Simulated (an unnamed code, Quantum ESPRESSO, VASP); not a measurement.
**InSe (R3m, 4 atoms in the cell) computed with different codes at matched settings**

Self-consistent single point, at a second geometry (lattice scaled by 0.98). First geometry:

```yaml
crystal:
  lattice:
    - [2.02334, 1.16818, 8.60852]
    - [-2.02334, 1.16818, 8.60852]
    - [0.00000, -2.33636, 8.60852]
  atoms:
    - { symbol: In, position: [0.11035, 0.11035, 0.11035] }
    - { symbol: In, position: [0.00183, 0.00183, 0.00183] }
    - { symbol: Se, position: [0.61971, 0.61971, 0.61971] }
    - { symbol: Se, position: [0.82581, 0.82581, 0.82581] }
```

Shared settings, as the unnamed code writes them: kpoints.mp_grid.grid = 6 6 6; scf.occupations.method = fixed. Potentials and cutoffs stand in the table.

| code | model | ΔF from the first geometry (meV/atom) | pressure (GPa) | largest force (eV/Å) | gap on the mesh (eV) | cutoff |
|---|---|---|---|---|---|---|
| VASP | LDA (PZ), VASP's LDA PAW potentials (set 64) | -9.2 | 0.52 | 0.339 | 0.371 | 300 eV |
| Quantum ESPRESSO | LDA (PZ), GBRV 1.5 ultrasoft (LDA) pseudopotentials | -11.2 | 0.02 | 0.314 | 0.339 | 40 Ry |
| unnamed code | LDA (PW92), PAW files made with PBE | -11.0 | 0.57 | 0.306 | 0.360 | default |

For Quantum ESPRESSO (by 0.5 GPa) the energy change implies a higher mean pressure, against the two pressures, than for the other programs: a sign of finite-basis (Pulay) stress.

Size of the force on each atom (eV/Å): Sizes of forces hide their directions.

```
code                In1    In2    Se3    Se4
----------------  -----  -----  -----  -----
VASP              0.255  0.257  0.339  0.337
Quantum ESPRESSO  0.253  0.255  0.314  0.312
unnamed           0.237  0.239  0.306  0.304
```

Gaps are read on the mesh.

The spread over the programs that give each value: ΔF from the first geometry within 2.0 meV/atom; pressure within 0.55 GPa; largest force within 0.033 eV/Å; gap on the mesh within 0.032 eV.

The unnamed code's pressure is given at a fixed set of plane waves, as the other plane-wave codes print theirs. The same LDA comes in different parametrisations, which differ slightly.

VASP's run is marked for a possible Pulay error in its stress at this cutoff; no cutoff test was made.

VASP ran the fixed occupations as a Gaussian smearing of 0.01 eV.

The starting cell comes from a database of computed structures (which also holds hypothetical and non-ambient phases and stackings), without a prior relaxation at this level. For this run, on top of that: lattice scaled by 0.98.

Left out of this page: ABINIT (failed or unconverged); GPAW, CP2K, Elk and SIESTA (not drawn, or without a comparable value).

Keys are those of the unnamed code.
